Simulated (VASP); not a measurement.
Method: PBE GGA, VASP's PBE PAW potentials (set 64) (plane waves; VASP).

VASP input:

KPOINTS:
```
Automatic mesh
0
Gamma
10 10 6
0 0 0
```

### INCAR
```
ALGO = Normal
EDIFF = 1E-7
EDIFFG = -0.01
ENCUT = 480
GGA = PE
IBRION = 2
ISIF = 3
ISMEAR = 1
LASPH = .TRUE.
LCHARG = .FALSE.
LMAXMIX = 4
LREAL = .FALSE.
LWAVE = .FALSE.
NELM = 100
NSW = 40
PREC = Accurate
PSTRESS = 200
SIGMA = 0.1
SYSTEM = Y
```

### POSCAR
```
Y
1.0
  1.8283887461  -3.1668624820   0.0000000000
  1.8283887461   3.1668624820   0.0000000000
  0.0000000000   0.0000000000   5.6438095355
Y
2
Cart
  1.8283887461   1.0556229386   1.4109523839
  1.8283887461  -1.0556229386   4.2328571516
```

POTCAR, in this order: Y_sv (PBE.64 set). Program: vasp_std.

Energy and stress use the plane-wave basis of the starting cell.

Question: Predict the energy per atom (σ→0), volume per atom, band gap (on the k-mesh).

Answer: 
The energy per atom (σ→0) is -5.983 eV/atom. The band gap (on the k-mesh) is none (metal, semimetal or under 0.01 eV) and the volume per atom is 23.91 Å^3/atom.

File OSZICAR:
```
...
DAV:   4    -0.119662674349E+02   -0.14202E-03   -0.30213E-04  2002   0.933E-02    0.517E-02
DAV:   5    -0.119663851165E+02   -0.11768E-03   -0.37303E-04  2663   0.743E-02    0.209E-02
DAV:   6    -0.119663843328E+02    0.78370E-06   -0.54462E-06  1904   0.166E-02    0.112E-02
DAV:   7    -0.119663870358E+02   -0.27031E-05   -0.18742E-06  1701   0.142E-02    0.127E-03
DAV:   8    -0.119663871502E+02   -0.11432E-06   -0.14546E-07  1351   0.155E-03    0.681E-04
DAV:   9    -0.119663872791E+02   -0.12899E-06   -0.14602E-07  1225   0.163E-03    0.246E-04
DAV:  10    -0.119663872581E+02    0.21034E-07   -0.22651E-08   840   0.106E-03
   9 F= -.59965980E+01 E0= -.59971545E+01  d E =-.197975E-03
```

The crystal is elemental Y in the hcp structure. This run relaxes it under an external pressure of 20 GPa, where real yttrium has already left hcp for another close-packed stacking. F and E0 in the last line of OSZICAR include the pressure–volume term and are for the whole two-atom cell; the energy per atom in the answer leaves that term out. Symmetry was kept, so distortions that lower it aren't found.
